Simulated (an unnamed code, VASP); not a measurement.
# SnCl (Cl-SnSn-Cl chair, 1 layer): VASP beside the unnamed code

Aim: how closely do two programs agree when they are given the same cell, functional and k mesh? Of the first pair: The structure shown is the start of the unnamed-code relaxation below; VASP solves that cell, so the two are compared at the walk's first step.

Calculated with the unnamed code; plane waves, with VASP 6.6.1 beside it; PBE.

**1. The starting structure**

The cell holds 4 atoms: 2 Cl and 2 Sn. Its edges and angles: a = 4.587 Å, b = 4.587 Å, c = 20.747 Å, α = 90.0°, β = 90.0°, γ = 120.0°. Vacuum lies along c.

**2. The unnamed code: relaxation, PBE**

The unnamed code runs on its default PAW (the set named soft_2) files.

The two programs are compared at the cell with which this relaxation starts, whose forces are those of its first step.

input.yaml reads:

```yaml
crystal:
  lattice:
    - [4.587, 0.0, 0.0]
    - [-2.2935, 3.9724585272, 0.0]
    - [0.0, 0.0, 20.7466666667]
  atoms:
    - { symbol: Cl, position: [0.6666666667, 0.3333333333, 0.361503856] }
    - { symbol: Sn, position: [0.6666666667, 0.3333333333, 0.4776670951] }
    - { symbol: Sn, position: [0.3333333333, 0.6666666667, 0.5223329049] }
    - { symbol: Cl, position: [0.3333333333, 0.6666666667, 0.638496144] }
kpoints:
  mp_grid: { grid: [6, 6, 1] }
hamiltonian:
  xc: pbe
scf:
  occupations: { method: fermi_dirac, width: 0.05 }
  convergence: { dr2_threshold: 1.0e-08 }
efield:
  axis: 3
  dipole_correction: true
  ramp_position: 0.97
  ramp_width: 0.04
relax:
  f_tol: 0.01
  cell: { fix: [c, alpha, beta] }
output:
  write_potential: true
  write_density: true
  volumetric_format: npy
```

On the command line:

```sh
$ dft run input.yaml --threads 4 --pin off --max-ram 8192MiB --backend cpu --events-out ev --progress --plain --runs-dir out
```

Numbers of over 12 decimals in the logs are rounded to 6 here.

What it wrote:

```text
Warning: relax.cell: scf.convergence.dr2_threshold = 1e-8 eV is looser than the 4e-10 eV advised for a relaxation that steers and ends on the stress (1e-10 eV for each atom of the cell: 4). What an SCF threshold leaves in a stress goes as its square root, and in the free energy as the threshold itself, and one threshold admits the most on a small cell: [figures from the program's tests cut] Set scf.convergence.dr2_threshold to 4e-10 eV or tighter. The threshold is an SCF's pass mark: one that does not reach it within its budget of iterations ends unconverged, or closes short of it on a stop that the run arms, and scf.convergence.dr2_threshold's page says what that costs each kind of run
Engine: dft, aarch64-unknown-linux-gnu
Pseudopotentials: kind: paw
Pseudopotential: Cl, paw, valence charge 7, recommended cutoff 420 eV (normal), Cl.paw
Pseudopotential: Sn, paw, valence charge 14, recommended cutoff 420 eV (normal), Sn.paw
Functional definition: PBE
  parameter kappa = 0.804
  parameter beta = 0.066725
  exchange = pbe_x(kappa = kappa, mu = beta*pi^2/3)
  correlation = pbe_c(beta = beta)
Crystal: 4 atoms, lattice volume = 378.039 Å³
Basis set: ecut = 420 eV, 7419 PW (Γ), exchange–correlation on 64×64×288 points (8 copies of the dense FFT grid, shifted against one another)
Bands: 26, of which v1, the nominal top of the filled ones, is band 21 counted from 1 (20 counted from 0)
Symmetry: 6 space group operations
k-points: 7 of 36 (time reversal used)
Non-local potential: Cl, projectors of the file, l = 0: 2, l = 1: 2, l = 2: 2
Non-local potential: Sn, projectors of the file, l = 0: 2, l = 1: 2, l = 2: 2, l = 3: 2
PAW form: soft (Blöchl's): semilocal exchange-correlation on the pseudo side does not see the compensation charge
PAW one-centre angular grid: Cl, 110 points (default); XC on 64 Gauss nodes
PAW one-centre angular grid: Sn, 590 points (default); XC on 64 Gauss nodes
Initial density: superposition of atomic densities (neutral atoms: chi_scale 0, normalization atom), corrected by the library's trained network
Initial wavefunctions: pseudopotential atomic-orbital guess
Functional: x = pbe(κ = 0.804, μ = 0.219515), c = pbe(β = 0.066725)
SCF iter   1: F=—  HF=-14209.544438 eV  |F-HF|=—  |Δ(HF+E_count)|=         —  Δρ=2.76e-3  dr2=1.52e-1  ethr=1.77e-3  p=0.000 e·Å  D=9.77e-5 V/Å  ΔV_dip=-0.00 eV  dr2_dipole=1.37e-8  V_vac-E_F(+/−)=6.61/6.61 eV  ⟨swp⟩=9.9  Hψ=1072  notcnv=0
efield: sawtooth ramp at fractional position 0.9700 (set: `efield.ramp_position`, or a place that a band, a saddle search or an elastic batch's reference lends), width 0.0400; the density the first Hamiltonian is built on has a dipole p = 0.000 e·Å; the dipole correction subtracts the counter field D = 9.77e-5 V/Å, which shifts the + side's vacuum level by -0.00 eV against the − side's; the planar-averaged density in the ramp window peaks in size at 4.0e-6 e/Å³
preconditioner: auto → LDOS  [insulator: Δε(μ)=0.225 eV  Ē_g=9.063 eV  σ=0.050 eV  W_gap=0.80  n_scr=54 (ndim 8)  ℏωp=9.0 eV  f_vac=0.617  D(μ)=0.27/eV (n_scr^D=2)  ε∞_Penn≈2.0  β→1.0]
SCF iter   2: F=—  HF=-14209.604551 eV  |F-HF|=—  |Δ(HF+E_count)|=   6.01e-2  Δρ=5.16e-3  dr2=3.75e-1  ethr=3.62e-4  p=0.000 e·Å  D=5.73e-5 V/Å  ΔV_dip=-0.00 eV  dr2_dipole=7.19e-8  V_vac-E_F(+/−)=5.47/5.47 eV  ⟨swp⟩=4.0  Hψ=367  notcnv=0  defer=3  recentre
SCF iter   3: F=—  HF=-14209.512574 eV  |F-HF|=—  |Δ(HF+E_count)|=   9.20e-2  Δρ=3.87e-4  dr2=1.35e-3  ethr=3.62e-4  p=0.000 e·Å  D=2.52e-5 V/Å  ΔV_dip=-0.00 eV  dr2_dipole=6.53e-10  V_vac-E_F(+/−)=6.13/6.13 eV  ⟨swp⟩=3.3  Hψ=338  notcnv=0  defer=3
SCF iter   4: F=—  HF=-14209.512716 eV  |F-HF|=—  |Δ(HF+E_count)|=   1.42e-4  Δρ=1.52e-4  dr2=7.85e-5  ethr=3.20e-6  p=0.000 e·Å  D=2.82e-6 V/Å  ΔV_dip=-0.00 eV  dr2_dipole=1.85e-10  V_vac-E_F(+/−)=6.09/6.09 eV  ⟨swp⟩=3.0  Hψ=382  notcnv=0  defer=2
SCF iter   5: F=—  HF=-14209.512737 eV  |F-HF|=—  |Δ(HF+E_count)|=   2.13e-5  Δρ=3.50e-5  dr2=4.55e-6  ethr=1.87e-7  p=0.000 e·Å  D=3.51e-6 V/Å  ΔV_dip=-0.00 eV  dr2_dipole=5.00e-10  V_vac-E_F(+/−)=6.08/6.08 eV  ⟨swp⟩=2.0  Hψ=258  notcnv=0  defer=2
SCF iter   6: F=—  HF=-14209.512878 eV  |F-HF|=—  |Δ(HF+E_count)|=   1.41e-4  Δρ=9.60e-6  dr2=4.91e-7  ethr=1.08e-8  p=-0.000 e·Å  D=-3.77e-6 V/Å  ΔV_dip=0.00 eV  dr2_dipole=1.08e-9  V_vac-E_F(+/−)=6.08/6.08 eV  ⟨swp⟩=3.0  Hψ=365  notcnv=0  defer=2
SCF iter   7: F=—  HF=-14209.512878 eV  |F-HF|=—  |Δ(HF+E_count)|=   1.98e-7  Δρ=2.83e-6  dr2=2.15e-8  ethr=1.17e-9  p=0.000 e·Å  D=3.27e-6 V/Å  ΔV_dip=-0.00 eV  dr2_dipole=7.51e-10  V_vac-E_F(+/−)=6.08/6.08 eV  ⟨swp⟩=2.0  Hψ=328  notcnv=0  defer=2
[...]
relax step   5: F+E_penalty+E_count = -14209.77176894 eV  Δ(F+E_penalty+E_count) = -2.548e-3 eV  max|allowed force component| = 5.065e-3 eV/Å  Δτ_max = 0.0170 Å  P = -0.006 GPa  Ω = 440.395 Å³  energy of the carried Pulay correction = -2.697e-3 eV  fix = [c, alpha, beta]  reactions: c -0.008 GPa  (6 SCF iters, accepted)
Basis set: ecut = 420 eV, 8571 PW (Γ), exchange–correlation on 72×72×288 points (8 copies of the dense FFT grid, shifted against one another)
Initial wavefunctions: pseudopotential atomic-orbital guess (no wavefunctions were taken with the density)
iter 1 solved again at ethr=3.77e-7 eV; its pass at ethr=3.10e-3 eV (dr2=1.58e-4 eV) is discarded
SCF iter   1: F=—  HF=-14209.775083 eV  |F-HF|=—  |Δ(HF+E_count)|=         —  Δρ=7.23e-5  dr2=3.16e-6  ethr=3.77e-7  p=0.000 e·Å  D=1.26e-7 V/Å  ΔV_dip=-0.00 eV  dr2_dipole=4.82e-13  V_vac-E_F(+/−)=6.43/6.43 eV  ⟨swp⟩=3.7  Hψ=1593  notcnv=0
efield: sawtooth ramp at fractional position 0.9700 (set: `efield.ramp_position`, or a place that a band, a saddle search or an elastic batch's reference lends), width 0.0400; the density the first Hamiltonian is built on has a dipole p = 0.000 e·Å; the dipole correction subtracts the counter field D = 1.26e-7 V/Å, which shifts the + side's vacuum level by -0.00 eV against the − side's; the planar-averaged density in the ramp window peaks in size at 3.3e-7 e/Å³
preconditioner: auto → LDOS  [insulator: Δε(μ)=1.056 eV  Ē_g=7.021 eV  σ=0.050 eV  W_gap=0.52  n_scr=54 (ndim 8)  ℏωp=7.5 eV  f_vac=0.657  D(μ)=0.60/eV (n_scr^D=2)  ε∞_Penn≈2.1  β→1.0]
SCF iter   2: F=—  HF=-14209.775363 eV  |F-HF|=—  |Δ(HF+E_count)|=   2.79e-4  Δρ=1.61e-5  dr2=8.16e-7  ethr=7.53e-9  p=-0.000 e·Å  D=-1.37e-7 V/Å  ΔV_dip=0.00 eV  dr2_dipole=1.70e-13  V_vac-E_F(+/−)=6.43/6.43 eV  ⟨swp⟩=2.0  Hψ=330  notcnv=0
SCF iter   3: F=—  HF=-14209.775362 eV  |F-HF|=—  |Δ(HF+E_count)|=   7.68e-7  Δρ=5.96e-6  dr2=1.66e-7  ethr=1.94e-9  p=0.000 e·Å  D=1.17e-7 V/Å  ΔV_dip=-0.00 eV  dr2_dipole=4.75e-17  V_vac-E_F(+/−)=6.43/6.43 eV  ⟨swp⟩=2.0  Hψ=330  notcnv=0
SCF iter   4: F=-14209.775362 eV  HF=-14209.775362 eV  |F-HF|=3.91e-8  |Δ(HF+E_count)|=   3.11e-7  Δρ=1.42e-6  dr2=7.96e-9  ethr=2.38e-11  p=0.000 e·Å  D=1.22e-7 V/Å  ΔV_dip=-0.00 eV  dr2_dipole=4.21e-15  V_vac-E_F(+/−)=6.43/6.43 eV  ⟨swp⟩=10.4  Hψ=1430  notcnv=0
SCF 6 converged in 4 iterations: F = -14209.775362 eV  dr2 = 7.96e-9
relax step   6: F+E_penalty+E_count = -14209.77536226 eV  Δ(F+E_penalty+E_count) = -3.593e-3 eV  max|allowed force component| = 7.619e-3 eV/Å  Δτ_max = 0.0000 Å  P = -0.002 GPa  Ω = 440.395 Å³  fix = [c, alpha, beta]  reactions: c -0.010 GPa  stress off target by 1.73e-3 GPa on what of the cell is left free  SCF on the basis re-selected at this cell (its energy is not comparable with the rows above)  (4 SCF iters)
basis re-selected at this cell: Δ(F+E_penalty+E_count) = -3.593e-3 eV, ΔP = +0.004 GPa vs the last step (what re-selecting the basis moved, of the pressure what is left beyond the Pulay correction that the steps carried, after the strain that the cell walked since its last selection, with what the two solves' SCF thresholds leave and, on support functions, any second-order correction that the steps lacked; it is no measure of the basis error at this ecutwfc). The dense FFT grid was sized anew with the basis: this SCF ran on 36×36×144 points, the steps before it on 32×32×144, so part of this shift can come from that change (see relax.cell in the input reference). [rest of the remark cut]
WARN: The output density's exchange-correlation potential varies sharply where the density is thin. Do not read a vacuum level from v_tot or v_xc, or from such a field of the output density. On a cell that repeats whose density bears no net charge and no dipole along the vacuum's axis use v_es (v_loc + v_h of the components); under efield.dipole_correction with no amplitude use v_es + v_field, which holds any externa [...]
SCF converged after 4 iterations
Free energy (F): -14209.775362 eV
Harris-Foulkes:  -14209.775362 eV  (|F-HF|=3.91e-8)
Internal energy: -14209.770897 eV  (E = F + TS)
E sigma→0 (E₀):  -14209.773130 eV
Entropy (-TS):   -0.004465 eV (-1.116 meV/atom)
Fermi energy:    -3.238951 eV
Dipole field:    D = 0.000000 V/Å  (p = 0.000000 e·Å, saw-weighted, corrected)
Work function:   Φ+ = 6.4275 eV   Φ− = 6.4275 eV
Levels:          The Fermi level and band energies are counted from a zero that moves with the ramp; work functions are not
--- Per-component energies (eV) ---
  E_band       = -677.783846
  E_kinetic    = 692.308749
  E_local      = -17133.663085  (includes V_loc(G=0)·N_el)
  E_nonlocal   = -6.929014
  E_hartree    = 8455.020457
  E_xc         = -976.248907
  E_vxc        = -431.932599  (∫ρ·V_xc dr)
  E_paw        = -9593.268450  (= ΣΔE_a)
  E_vpaw       = -707.617938  (= ΣTr[D̂ρ^β])
  E_aug_tail   = 0.000180  (compensation charges beyond the density's cutoff)
  E_efield     = 0.000000  (sawtooth field / dipole correction)
  E_vefield    = -0.000002  (∫n·V_field dr)
  E_ewald      = 4353.009172
  E_smearing   = -0.004465  (= −TS)
  E_closure    = 0.000000  (closes the sum)
  Σ components = -14209.775362   (vs F -14209.775362, Δ=0.00e0)
--- Forces (eV/Å), atoms counted from 1 ---
  atom   1  Cl     0.00000000     0.00000000     0.00594776
  atom   2  Sn     0.00000000     0.00000000    -0.00761569
  atom   3  Sn     0.00000000    -0.00000000     0.00761917
  atom   4  Cl     0.00000000    -0.00000000    -0.00595119
  max |Σ_I F_I| component: 4.55e-8 eV/Å
--- Stress (GPa, compression-positive) ---
        0.001729       0.000000       0.000000
        0.000000       0.001729      -0.000000
        0.000000      -0.000000      -0.009970
  P = ⅓ Tr σ = -0.0022 GPa (-0.022 kbar)
--- Band table (eV; the first three rows and the last of 7) ---
  k-point 0: bands = [... 17 lower, -5.3469, -5.3469, -3.9206, -3.2426, -3.2426, -1.2409, -0.0379, -0.0379, ... 1 higher]
  k-point 1: bands = [... 17 lower, -5.3821, -5.3550, -4.7471, -3.4940, -2.1869, -1.0601, 0.0690, 0.6327, ... 1 higher]
  k-point 2: bands = [... 17 lower, -5.4376, -5.3770, -5.1584, -3.8355, -1.9657, -0.5938, 1.1215, 1.8047, ... 1 higher]
  k-point 6: bands = [... 17 lower, -5.5273, -5.3059, -5.3059, -4.5044, 0.1910, 0.1910, 0.8961, 0.8961, ... 1 higher]
--- Relaxed structure (5 steps of the walk, 5 accepted, 1 SCFs on fresh bases) ---
  F+E_penalty+E_count = -14209.77536226 eV   max|allowed force component| = 7.619e-3 eV/Å   (the final SCF, on the basis selected at the relaxed cell)
  cell:  # Å, volume = 440.3953 Å³
    - [4.950874, 0, 0]
    - [-2.475437, 4.287583, 0]
    - [0, 0, 20.7466666667]
  atoms:
    - { symbol: Cl, position: [0.666667, 0.333333, 0.369505] }
    - { symbol: Sn, position: [0.666667, 0.333333, 0.484114] }
    - { symbol: Sn, position: [0.333333, 0.666667, 0.515886] }
    - { symbol: Cl, position: [0.333333, 0.666667, 0.630495] }
```

Wall time 8.6 s (4 threads of Arm Neoverse V2, shared host); peak memory 0.68 GiB.

**3. VASP: single point, PBE, start cell, pair 1**

The same cell, functional, mesh and smearing now go to VASP, with its own data sets.

Lines of VASP's logs that name or quote its potential files are left out.

INCAR reads:

```
SYSTEM = SnCl
PREC = Accurate
ENCUT = 400
EDIFF = 1E-06
NELM = 120
ISMEAR = -1
SIGMA = 0.05
LREAL = .FALSE.
ALGO = Normal
GGA = PE
NBANDS = 27
LORBIT = 11
LWAVE = .FALSE.
LCHARG = .FALSE.
ISIF = 2
LDIPOL = .TRUE.
IDIPOL = 3
DIPOL = 0.5 0.5 0.5
LVHAR = .TRUE.
LASPH = .TRUE.
GGA_COMPAT = .FALSE.
NELMDL = -8
```

POSCAR reads:

```
SnCl
1.0
    4.5870000000      0.0000000000      0.0000000000
   -2.2935000000      3.9724590000      0.0000000000
    0.0000000000      0.0000000000     20.7466670000
Cl Sn
2 2
Direct
    0.6666666666      0.3333333332      0.3615038502
    0.3333333332      0.6666666666      0.6384961498
    0.6666666666      0.3333333332      0.4776670874
    0.3333333332      0.6666666666      0.5223329126
```

KPOINTS reads:

```
Automatic mesh
0
Gamma
6 6 1
0 0 0
```

PAW data sets: Cl and Sn_d (PBE family, release 64).

On the command line:

```sh
$ mpirun -np 1 vasp_std
```

What it wrote:

```text
[banner, memory and clock lines left out]
running    1 mpi-ranks, on    1 nodes
 distrk:  each k-point on    1 cores,    1 groups
 distr:  one band on    1 cores,    1 groups

 POSCAR found type information on POSCAR ClSn
 POSCAR found :  2 types and       4 ions
 LDA part: xc-table for (Slater+PW92), standard interpolation
 POSCAR, INCAR and KPOINTS ok, starting setup
 FFT: planning ... GRIDC
 FFT: planning ... GRID_SOFT
 FFT: planning ... GRID
 WAVECAR not read
 entering main loop
       N       E                     dE             d eps       ncg     rms          rms(c)
DAV:   1     0.317874409280E+03    0.31787E+03   -0.16958E+04   458   0.111E+03
DAV:   2     0.295218173028E+02   -0.28835E+03   -0.28317E+03   476   0.279E+02
DAV:   3    -0.126538844752E+02   -0.42176E+02   -0.41906E+02   451   0.124E+02
DAV:   4    -0.140007121388E+02   -0.13468E+01   -0.13423E+01   438   0.283E+01
DAV:   5    -0.140476379260E+02   -0.46926E-01   -0.46917E-01   577   0.503E+00
DAV:   6    -0.140483415432E+02   -0.70362E-03   -0.70361E-03   524   0.506E-01
DAV:   7    -0.140483607802E+02   -0.19237E-04   -0.19236E-04   585   0.836E-02
DAV:   8    -0.140483612282E+02   -0.44804E-06   -0.44876E-06   444   0.116E-02    0.636E+00
DAV:   9    -0.134946954602E+02    0.55367E+00   -0.91035E-01   517   0.763E+00    0.447E+00
DAV:  10    -0.134431901544E+02    0.51505E-01   -0.37213E-01   502   0.397E+00    0.155E+00
DAV:  11    -0.134428633756E+02    0.32678E-03   -0.59786E-02   456   0.165E+00    0.298E-01
DAV:  12    -0.134434069709E+02   -0.54360E-03   -0.49796E-03   430   0.425E-01    0.156E-01
DAV:  13    -0.134443281774E+02   -0.92121E-03   -0.22276E-03   534   0.252E-01    0.838E-02
DAV:  14    -0.134453348104E+02   -0.10066E-02   -0.75493E-04   478   0.162E-01    0.450E-02
DAV:  15    -0.134458813367E+02   -0.54653E-03   -0.24692E-04   441   0.767E-02    0.274E-02
DAV:  16    -0.134462757197E+02   -0.39438E-03   -0.70355E-05   409   0.387E-02    0.183E-02
DAV:  17    -0.134466847781E+02   -0.40906E-03   -0.56912E-05   371   0.312E-02    0.101E-02
DAV:  18    -0.134469002347E+02   -0.21546E-03   -0.19233E-05   414   0.156E-02    0.616E-03
DAV:  19    -0.134470528575E+02   -0.15262E-03   -0.12652E-05   362   0.122E-02    0.651E-03
DAV:  20    -0.134471101784E+02   -0.57321E-04   -0.33161E-06   405   0.597E-03    0.195E-03
DAV:  21    -0.134471299258E+02   -0.19747E-04   -0.74991E-07   368   0.271E-03    0.140E-03
DAV:  22    -0.134471405167E+02   -0.10591E-04   -0.51869E-07   321   0.237E-03    0.278E-04
DAV:  23    -0.134471423354E+02   -0.18187E-05   -0.74878E-08   328   0.110E-03    0.236E-04
DAV:  24    -0.134471431409E+02   -0.80553E-06   -0.11344E-08   231   0.525E-04
   1 F= -.13447143E+02 E0= -.13445667E+02  d E =-.295170E-02
```

(Part 1 of 2 ends here.)

[Lines on the potential files, build, host, timing and source positions are cut from VASP's logs without a mark.]

[Logs are printed without paths, hosts, clocks, repeated set-up lines and the standing remarks that a program may print on its own settings, such as how far it seeks lower states.]

[Hosts, paths, dates, database ids (printed as entryN), source tags and the programs' standing remarks are cut or masked in the printed files.]

[VASP runs that did not converge can be left out without a line of their own.]
